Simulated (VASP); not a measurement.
Output of a VASP run:

**OUTCAR**
```
 ion  position               nearest neighbor table
   1  0.250  0.250  0.250-
   2  0.750  0.750  0.750-
   3  0.000  0.000  0.000-
  LATTYP: Found a face centered cubic cell.
 ALAT       =     6.6505740698
 Subroutine PRICEL returns:
 Original cell was already a primitive cell.
 Subroutine GETGRP returns: Found 48 space group operations
The static configuration has the point symmetry O_h .
The dynamic configuration has the point symmetry O_h .
 Subroutine INISYM returns: Found 48 space group operations
 Subroutine IBZKPT returns following result:
 Found     16 irreducible k-points:

 Following reciprocal coordinates:
            Coordinates               Weight
  0.000000  0.000000  0.000000      1.000000
  0.166667  0.000000  0.000000      8.000000
  0.333333  0.000000  0.000000      8.000000
  0.500000  0.000000  0.000000      4.000000
  0.166667  0.166667  0.000000      6.000000
  0.333333  0.166667  0.000000     24.000000
  0.500000  0.166667  0.000000     24.000000
 -0.333333  0.166667  0.000000     24.000000
 -0.166667  0.166667  0.000000     12.000000
  0.333333  0.333333  0.000000      6.000000
  0.500000  0.333333  0.000000     24.000000
 -0.333333  0.333333  0.000000     12.000000
  0.500000  0.500000  0.000000      3.000000
  0.500000  0.333333  0.166667     24.000000
 -0.333333  0.333333  0.166667     24.000000
 -0.333333  0.500000  0.166667     12.000000
   k-points           NKPTS =     16   k-points in BZ     NKDIM =     16   number of bands    NBANDS=     14
   number of dos      NEDOS =    301   number of ions     NIONS =      3
   total plane-waves  NPLWV =  46656
   dimension x,y,z NGX =    36 NGY =   36 NGZ =   36
   dimension x,y,z NGXF=    72 NGYF=   72 NGZF=   72
   ions per type =               2   1
   PREC   = accura    normal or accurate (medium, high low for compatibility)
   ISTART =      0    job   : 0-new  1-cont  2-samecut
   ICHARG =      2    charge: 1-file 2-atom 10-const
   ISPIN  =      1    spin polarized calculation?
   LNONCOLLINEAR =      F non collinear calculations
   LSORBIT =      F    spin-orbit coupling
   INIWAV =      1    electr: 0-lowe 1-rand  2-diag
   ENCUT  =  520.0 eV  38.22 Ry    6.18 a.u.   8.74  8.74  8.74*2*pi/ulx,y,z
   NELM   =    100;   NELMIN=  2; NELMDL= -5     # of ELM steps
   EDIFF  = 0.1E-06   stopping-criterion for ELM
   LREAL  =      F    real-space projection
   NLSPLINE    = F    spline interpolate recip. space projectors
   LMAXMIX     =    2 max onsite mixed and CHGCAR
   VOSKOWN=      0    Vosko Wilk Nusair interpolation
   EDIFFG = 0.1E-05   stopping-criterion for IOM
   NSW    =      0    number of steps for IOM
   NBLOCK =      1;   KBLOCK =      1    inner block; outer block
   IBRION =     -1    ionic relax: 0-MD 1-quasi-New 2-CG
   NFREE  =      0    steps in history (QN), initial steepest desc. (CG)
   ISIF   =      2    stress and relaxation
   ISYM   =      2    0-nonsym 1-usesym 2-fastsym
   TEIN   =    0.0    initial temperature
   TEBEG  =    0.0;   TEEND  =   0.0 temperature during run
   SMASS  =  -3.00    Nose mass-parameter (am)
   PSTRESS=    0.0 pullay stress
   NELECT =      20.0000    total number of electrons
   EFERMI =   0.00;   METHOD = LEGACY
   ISMEAR =     0;   SIGMA  =   0.05  broadening in eV -4-tet -1-fermi 0-gaus
   IALGO  =     38    algorithm
   LDIAG  =      T    sub-space diagonalisation (order eigenvalues)
   IMIX   =      4    mixing-type and parameters
     AMIX     =   0.40;   BMIX     =  1.00
     AMIX_MAG =   1.60;   BMIX_MAG =  1.00
     AMIN     =   0.10
   GGA     = BO    functional components
   VOSKOWN =     0    Vosko Wilk Nusair interpolation
   LHFCALC =     F    Hartree Fock is set to
   LHFONE  =     F    Hartree Fock one center treatment
   AEXX    =    0.0000 exact exchange contribution
   LUSE_VDW   =     T    switch on vdW DFT
   IVDW    =     0    specifies the selected vdW correction
...
```

### OSZICAR
```
       N       E                     dE             d eps       ncg     rms          rms(c)
DAV:   1     0.153298018782E+03    0.15330E+03   -0.10363E+04   448   0.147E+03
DAV:   2     0.744299772713E+01   -0.14586E+03   -0.14318E+03   484   0.373E+02
DAV:   3    -0.495150000753E+01   -0.12394E+02   -0.12343E+02   556   0.103E+02
DAV:   4    -0.522149111515E+01   -0.26999E+00   -0.26981E+00   508   0.158E+01
DAV:   5    -0.522673970997E+01   -0.52486E-02   -0.52484E-02   620   0.232E+00    0.356E+00
DAV:   6    -0.433042031377E+01    0.89632E+00   -0.21294E+00   490   0.662E+00    0.271E+00
DAV:   7    -0.427988161347E+01    0.50539E-01   -0.22502E-01   486   0.247E+00    0.193E+00
DAV:   8    -0.428417953284E+01   -0.42979E-02   -0.20997E-02   460   0.144E+00    0.704E-01
DAV:   9    -0.428402297449E+01    0.15656E-03   -0.24891E-04   604   0.146E-01    0.639E-01
DAV:  10    -0.428500209783E+01   -0.97912E-03   -0.66723E-03   448   0.504E-01    0.415E-01
DAV:  11    -0.428479725544E+01    0.20484E-03   -0.41103E-04   502   0.155E-01    0.217E-01
DAV:  12    -0.428476753589E+01    0.29720E-04   -0.11974E-04   490   0.856E-02    0.247E-02
DAV:  13    -0.428476369474E+01    0.38412E-05   -0.17242E-05   526   0.261E-02    0.643E-03
DAV:  14    -0.428476369480E+01   -0.63892E-10   -0.25208E-06   478   0.996E-03    0.815E-03
DAV:  15    -0.428476359059E+01    0.10421E-06   -0.79455E-07   492   0.573E-03    0.624E-04
DAV:  16    -0.428476359261E+01   -0.20179E-08   -0.12744E-08   242   0.846E-04
   1 F= -.42847636E+01 E0= -.42847636E+01  d E =-.667144E-12
```

OUTCAR:
```
------------------------ aborting loop because EDIFF is reached ----------------------------------------
  FORCE on cell =-STRESS in cart. coord.  units (eV):
  Direction    XX          YY          ZZ          XY          YZ          ZX
  --------------------------------------------------------------------------------------
  Total       -0.7505564     -0.7505564     -0.7505564      0.0000000     -0.0000000      0.0000000
  in kB      -16.3522112    -16.3522112    -16.3522112      0.0000000     -0.0000000      0.0000000
  external PRESSURE =     -16.3522112 kB  Pullay stress =       0.0000000 kB
  volume of cell :       73.54
      direct lattice vectors                 reciprocal lattice vectors
     0.000000000  3.325287035  3.325287035    -0.150362960  0.150362960  0.150362960
     3.325287035  0.000000000  3.325287035     0.150362960 -0.150362960  0.150362960
     3.325287035  3.325287035  0.000000000     0.150362960  0.150362960 -0.150362960
 POSITION                                       TOTAL-FORCE (eV/Angst)
 -----------------------------------------------------------------------------------
      1.66264      1.66264      1.66264         0.000000      0.000000      0.000000
      4.98793      4.98793      4.98793        -0.000000     -0.000000      0.000000
      0.00000      0.00000      0.00000        -0.000000     -0.000000      0.000000
 -----------------------------------------------------------------------------------
    total drift:                                0.000000      0.000000      0.000000
  FREE ENERGIE OF THE ION-ELECTRON SYSTEM (eV)
  ---------------------------------------------------
  free  energy   TOTEN  =        -4.2847635926 eV

  energy  without entropy=       -4.2847635926  energy(sigma->0) =       -4.28476359
```
(Selected blocks of OUTCAR.)

**POSCAR**
```
Na2S
1
    0.0000000000     3.3252870349     3.3252870349
    3.3252870349     0.0000000000     3.3252870349
    3.3252870349     3.3252870349     0.0000000000
Na S
2 1
Direct
  0.2500000000   0.2500000000   0.2500000000
  0.7500000000   0.7500000000   0.7500000000
  0.0000000000   0.0000000000   0.0000000000
```

Question: Reconstruct the remaining input files.

Answer: One answer among several that fit: the input of the run itself, optB88-vdW, plane waves, VASP's PBE PAW potentials (set 64).

**KPOINTS**
```
K-points
0
gamma
6 6 6
```

INCAR:
```
SYSTEM = Na2S
PREC = Accurate; ENCUT = 520; LREAL = F
LASPH = T
EDIFF = 1E-7; NELM = 100; ALGO = Normal
ISMEAR = 0; SIGMA = 0.05
GGA = BO; LUSE_VDW = T; AGGAC = 0.0
PARAM1 = 0.1833333333; PARAM2 = 0.22
ISIF = 2
LWAVE = F; LCHARG = F
```

POTCAR, in this order: Na_pv S (PBE.64 set). Program: vasp_std.

The compound is Na2S in the antifluorite structure. This cell is one point of a volume scan, at 1.06 of the reference volume.
